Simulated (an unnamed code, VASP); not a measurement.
# Cross-check of SiO2 (1T-SiO2, 1 layer) between VASP and the unnamed code, part 2 of 2

One calculation is typed for both programs; each brings its own data sets. How far apart do they land? Of the first pair: The structure shown is the start of the unnamed-code relaxation below; VASP solves that cell, so the two are compared at the walk's first step.

VASP 6.6.1 and the unnamed code.

So far: The starting structure; the unnamed code: relaxation, PBE.

**3. VASP: single point, PBE, start cell, pair 1**

Level of this step: PBE; plane waves and PAW (O, Si) (VASP).

The same cell, functional, mesh and smearing now go to VASP, with its own data sets.

Lines of VASP's logs that name or quote its potential files are left out.

Contents of INCAR:

```
SYSTEM = SiO2
PREC = Accurate
ENCUT = 520
EDIFF = 1E-06
NELM = 120
ISMEAR = -1
SIGMA = 0.05
LREAL = .FALSE.
ALGO = Normal
GGA = PE
NBANDS = 14
LORBIT = 11
LWAVE = .FALSE.
LCHARG = .FALSE.
ISIF = 2
LDIPOL = .TRUE.
IDIPOL = 3
DIPOL = 0.5 0.5 0.5
LVHAR = .TRUE.
LASPH = .TRUE.
GGA_COMPAT = .FALSE.
EFERMI = MIDGAP
NELMDL = -8
```

Contents of POSCAR:

```
SiO2
1.0
    2.4217970000      0.0000000000      0.0000000000
   -1.2108980000      2.0973380000      0.0000000000
    0.0000000000      0.0000000000     16.8590400000
O Si
2 1
Direct
    0.6666666667      0.3333333333      0.4448651881
    0.3333333333      0.6666666667      0.5551348119
    0.0000000000      0.0000000000      0.5000000000
```

Contents of KPOINTS:

```
Automatic mesh
0
Gamma
12 12 1
0 0 0
```

The projector-augmented-wave data sets are O and Si (PBE family, release 64).

The run is started by

```sh
> mpirun -np 1 vasp_std
```

Numbers of over 12 decimals in the logs are rounded to 6 here.

Output:

```text
[banner, memory and clock lines left out]
running    1 mpi-ranks, on    1 nodes
 distrk:  each k-point on    1 cores,    1 groups
 distr:  one band on    1 cores,    1 groups

 POSCAR found type information on POSCAR O Si
 POSCAR found :  2 types and       3 ions
 LDA part: xc-table for (Slater+PW92), standard interpolation
 POSCAR, INCAR and KPOINTS ok, starting setup
 FFT: planning ... GRIDC
 FFT: planning ... GRID_SOFT
 FFT: planning ... GRID
 WAVECAR not read
 entering main loop
       N       E                     dE             d eps       ncg     rms          rms(c)
DAV:   1     0.150562751331E+03    0.15056E+03   -0.71798E+03   548   0.930E+02
DAV:   2    -0.121358129371E+02   -0.16270E+03   -0.14338E+03   880   0.240E+02
DAV:   3    -0.232895402999E+02   -0.11154E+02   -0.11097E+02   730   0.749E+01
DAV:   4    -0.234182734893E+02   -0.12873E+00   -0.12868E+00   652   0.949E+00
DAV:   5    -0.234202923479E+02   -0.20189E-02   -0.20185E-02   726   0.116E+00
DAV:   6    -0.234203405823E+02   -0.48234E-04   -0.48233E-04   658   0.177E-01
DAV:   7    -0.234203420870E+02   -0.15047E-05   -0.15046E-05   760   0.291E-02
DAV:   8    -0.234203421319E+02   -0.44940E-07   -0.44888E-07   538   0.474E-03    0.155E+01
DAV:   9    -0.211879733939E+02    0.22324E+01   -0.58921E+00   694   0.208E+01    0.785E+00
DAV:  10    -0.211316435623E+02    0.56330E-01   -0.82603E-01   730   0.648E+00    0.219E+00
DAV:  11    -0.211159105281E+02    0.15733E-01   -0.44468E-02   724   0.198E+00    0.740E-01
DAV:  12    -0.211102740252E+02    0.56365E-02   -0.88316E-03   730   0.835E-01    0.196E-01
DAV:  13    -0.211093939905E+02    0.88003E-03   -0.96728E-04   736   0.254E-01    0.690E-02
DAV:  14    -0.211090692490E+02    0.32474E-03   -0.57796E-04   688   0.195E-01    0.576E-02
DAV:  15    -0.211092657727E+02   -0.19652E-03   -0.19648E-04   586   0.961E-02    0.508E-02
DAV:  16    -0.211092123861E+02    0.53387E-04   -0.17342E-04   598   0.779E-02    0.120E-02
DAV:  17    -0.211094101970E+02   -0.19781E-03   -0.28769E-05   616   0.381E-02    0.135E-02
DAV:  18    -0.211095330768E+02   -0.12288E-03   -0.73671E-06   682   0.151E-02    0.514E-03
DAV:  19    -0.211096675133E+02   -0.13444E-03   -0.12273E-05   646   0.184E-02    0.500E-03
DAV:  20    -0.211097033938E+02   -0.35880E-04   -0.13148E-06   560   0.567E-03    0.126E-03
DAV:  21    -0.211097188900E+02   -0.15496E-04   -0.38680E-07   486   0.321E-03    0.168E-03
DAV:  22    -0.211097207035E+02   -0.18135E-05   -0.68486E-08   482   0.176E-03    0.433E-04
DAV:  23    -0.211097210779E+02   -0.37439E-06   -0.12428E-08   434   0.676E-04
   1 F= -.21109721E+02 E0= -.21109721E+02  d E =0.000000E+00
```

Parts of OUTCAR (step 3):

```text
ion  position               nearest neighbor table
   1  0.667  0.333  0.445-   3 1.68   3 1.68   3 1.68
   2  0.333  0.667  0.555-   3 1.68   3 1.68   3 1.68
   3  0.000  0.000  0.500-   1 1.68   2 1.68   2 1.68   1 1.68   1 1.68   2 1.68

  LATTYP: Found a hexagonal cell.
 ALAT       =     2.4217970000
 C/A-ratio  =     6.9613762012

 Subroutine GETGRP returns: Found 12 space group operations
 (whereof 12 operations were pure point group operations)

The static configuration has the point symmetry D_3d.

 Found     19 irreducible k-points:

   k-points           NKPTS =     19   k-points in BZ     NKDIM =     19   number of bands    NBANDS=     14

   dimension x,y,z NGX =    18 NGY =   18 NGZ =  126
   dimension x,y,z NGXF=    36 NGYF=   36 NGZF=  252

   ENCUT  =  520.0 eV  38.22 Ry    6.18 a.u.   4.50  4.50 31.35*2*pi/ulx,y,z

   NELECT =      16.0000    total number of electrons

 k-points in reciprocal lattice and weights: Automatic mesh
   0.00000000  0.00000000  0.00000000       0.007
   0.08333333  0.00000000  0.00000000       0.042
   0.16666667 -0.00000000  0.00000000       0.042
   0.25000000 -0.00000000  0.00000000       0.042
   0.33333333  0.00000000  0.00000000       0.042
   0.41666667  0.00000000  0.00000000       0.042
   0.50000000 -0.00000000  0.00000000       0.021
   0.08333333  0.08333333  0.00000000       0.042
   0.16666667  0.08333333  0.00000000       0.083
[...]
0.33333333  0.25000000  0.00000000       0.083
   0.33333333  0.33333333  0.00000000       0.014

 dipolmoment           0.000000      0.000000     -0.000000 electrons x Angstroem

 average (electrostatic) potential at core
       1 -78.7446       2 -78.7446       3 -92.5317

 E-fermi :  -0.8680

 k-point     1 :       0.0000    0.0000    0.0000
  band No.  band energies     occupation
    ...
      4      -6.6684      2.00000
      5      -6.6684      2.00000
      6      -6.3001      2.00000
      7      -5.2729      2.00000
      8      -5.2729      2.00000
      9       3.5370      0.00000
     10       3.9124      0.00000
     11       4.5747      0.00000
     12       6.0662      0.00000
     13       6.2805      0.00000
    ...

 k-point     2 :       0.0833    0.0000    0.0000
  band No.  band energies     occupation
    ...
      4      -7.6682      2.00000
      5      -6.8382      2.00000
      6      -5.9442      2.00000
      7      -5.7260      2.00000
      8      -5.3415      2.00000
      9       3.7890      0.00000
     10       4.1222      0.00000
     11       4.8289      0.00000
     12       6.2713      0.00000
     13       6.6347      0.00000
    ...

 k-point     3 :       0.1667   -0.0000    0.0000
  band No.  band energies     occupation
    ...
      4      -9.3385      2.00000
      5      -7.2563      2.00000
      6      -7.1360      2.00000
      7      -5.5682      2.00000
      8      -5.5488      2.00000
      9       4.5041      0.00000
     10       4.7384      0.00000
     11       5.5541      0.00000
     12       6.8633      0.00000
     13       7.4250      0.00000
    ...

  Total       16.4871783     16.4871826      4.5764672      0.0000039      0.0000000      0.0000000
  in kB      308.4735364    308.4736174     85.6252667      0.0000735      0.0000000      0.0000000
  external PRESSURE =     234.1908068 kB  Pullay stress =       0.0000000 kB

  energy-cutoff  :      520.00
  volume of cell :       85.63
      direct lattice vectors                 reciprocal lattice vectors
     2.421797000  0.000000000  0.000000000     0.412916524  0.238397337  0.000000000
    -1.210898000  2.097338000  0.000000000     0.000000000  0.476794870  0.000000000
     0.000000000  0.000000000 16.859040000     0.000000000  0.000000000  0.059315358

 POSITION                                       TOTAL-FORCE (eV/Angst)
 -----------------------------------------------------------------------------------
      1.21090      0.69911      7.50000         0.000000     -0.000000     -2.493974
      0.00000      1.39823      9.35904        -0.000000      0.000000      2.493974
      0.00000      0.00000      8.42952        -0.000000      0.000000     -0.000000
 -----------------------------------------------------------------------------------
    total drift:                               -0.000000      0.000000      0.000000

  FREE ENERGIE OF THE ION-ELECTRON SYSTEM (eV)
  ---------------------------------------------------
  free  energy   TOTEN  =       -21.1097210779 eV

  energy  without entropy=      -21.1097210779  energy(sigma->0) =      -21.10972108

 vacuum level on the upper side and lower side of the slab         4.081         4.081

 total charge
# of ion       s       p       d       tot
------------------------------------------
    1        1.583   3.768   0.000   5.351
    2        1.583   3.768   0.000   5.351
    3        0.659   1.134   0.000   1.793
--------------------------------------------------
tot          3.825   8.669   0.000  12.494

[... 3 further parts left out ...]
```

**4. Differences**

Known differences besides the potentials themselves: the cutoff is 420 eV in the unnamed code and 520 eV in VASP. Total energies have different zeros and are not compared.

Forces (eV/Å; atoms numbered as in POSCAR):

| atom | unnamed code x, y, z | VASP x, y, z |
| --- | --- | --- |
| O1 | 0.000, 0.000, -2.429 | 0.000, 0.000, -2.494 |
| O2 | 0.000, 0.000, 2.429 | 0.000, 0.000, 2.494 |
| Si3 | 0.000, 0.000, 0.000 | 0.000, 0.000, 0.000 |

The forces differ by 31 meV/Å r.m.s., which is 2.6 % of the r.m.s. force of 1.176 eV/Å (both taken over all components). Where the cell holds vacuum, a pressure given here is an average over it and none of the material.

**5. The unnamed code: relaxation, PBE**

This run makes the geometry at which the two programs are then compared.

The structure compared here is the end of the unnamed-code relaxation.

This is the run of step 2 again, met here at its other cell.

**6. VASP: single point, PBE, cell relaxed in part, pair 2**

The same cell, functional, mesh and smearing now go to VASP, with its own data sets.

Edit INCAR of step 3 so:

```diff
@@ -2,3 +2,3 @@
 PREC = Accurate
-ENCUT = 520
+ENCUT = 600
 EDIFF = 1E-06
```

Contents of POSCAR:

```
SiO2
1.0
    2.6979851015      0.0000000000      0.0000000000
   -1.3489925507      2.3365236369      0.0000000000
    0.0000000000      0.0000000000     16.8590399999
O Si
2 1
Direct
    0.6666666667      0.3333333333      0.4456777285
    0.3333333333      0.6666666667      0.5543222715
    0.0000000000      0.0000000000      0.5000000000
```

KPOINTS is that of step 3.

The run is started by

```sh
> mpirun -np 1 vasp_std
```

Output:

```text
[... set-up lines as in an earlier step ...]
 entering main loop
       N       E                     dE             d eps       ncg     rms          rms(c)
DAV:   1     0.149387642298E+03    0.14939E+03   -0.71866E+03   532   0.102E+03
DAV:   2    -0.107630069002E+02   -0.16015E+03   -0.14359E+03   954   0.228E+02
DAV:   3    -0.247170614071E+02   -0.13954E+02   -0.13839E+02   730   0.807E+01
DAV:   4    -0.249162064730E+02   -0.19915E+00   -0.19898E+00   658   0.112E+01
[...]
DAV:  21    -0.227706899454E+02   -0.10785E-04   -0.31721E-07   552   0.236E-03    0.288E-04
DAV:  22    -0.227706926256E+02   -0.26802E-05   -0.66384E-08   482   0.137E-03    0.173E-04
DAV:  23    -0.227706933704E+02   -0.74482E-06   -0.31908E-08   476   0.695E-04
   1 F= -.22770693E+02 E0= -.22770693E+02  d E =0.000000E+00
```

OUTCAR, selected parts (step 6):

```text
  Total        0.1018440      0.1018440     -0.0746858      0.0000000      0.0000000      0.0000000
  in kB        1.5353367      1.5353367     -1.1259162      0.0000000      0.0000000      0.0000000
  external PRESSURE =       0.6482524 kB  Pullay stress =       0.0000000 kB

 POSITION                                       TOTAL-FORCE (eV/Angst)
 -----------------------------------------------------------------------------------
      1.34899      0.77884      7.51370        -0.000000     -0.000000     -0.010779
     -0.00000      1.55768      9.34534         0.000000      0.000000      0.010779
      0.00000      0.00000      8.42952        -0.000000      0.000000      0.000000
 -----------------------------------------------------------------------------------
    total drift:                               -0.000000      0.000000      0.000000

  FREE ENERGIE OF THE ION-ELECTRON SYSTEM (eV)
  ---------------------------------------------------
  free  energy   TOTEN  =       -22.7706933704 eV

  energy  without entropy=      -22.7706933704  energy(sigma->0) =      -22.77069337

[... 1 part as in an earlier step ...]

[... 2 further parts left out ...]
[key lines of the parts left out:]
E-fermi :  -2.2401
```

**7. Differences**

What differs besides the data sets and the points named for the pairs above, as far as they apply: the cutoff is 420 eV in the unnamed code and 600 eV in VASP; the unnamed code's pressure holds a Pulay correction, VASP's none. Total energies have different zeros and are not compared.

Compared:

| quantity | unnamed code | VASP | difference |
| --- | --- | --- | --- |
| pressure (GPa) | 0.01 | 0.06 | -0.05 |
| gap on the k mesh (eV) | 6.601 | 6.576 | +0.025 |

The largest component of a force difference here is 10 meV/Å. A gap on the mesh is an upper bound, since the band edges may lie between its points. Where the cell holds vacuum, a pressure given here is an average over it and none of the material.

**8. Results**

| Item | Value |
| --- | --- |
| r.m.s. force difference (single point, PBE, start cell, pair 1) | 2.6 % of the r.m.s. force |
| difference in gap on the k mesh (single point, PBE, cell relaxed in part, pair 2) | 0.025 eV |

**Reading.** The r.m.s. force difference is 2.6 % of the r.m.s. force (single point, PBE, start cell, pair 1), within the 3 % picked in this series as the mark of a large difference. Such differences can come from data sets, numerical settings and the points named under the comparisons, not from the functional's error against experiment.

[Lines on the potential files, build, host, timing and source positions are cut from VASP's logs without a mark.]

[Logs are printed without paths, hosts, clocks, repeated set-up lines and the standing remarks that a program may print on its own settings, such as how far it seeks lower states.]

[Hosts, paths, dates, database ids (printed as entryN), source tags and the programs' standing remarks are cut or masked in the printed files.]

[VASP runs that did not converge can be left out without a line of their own.]
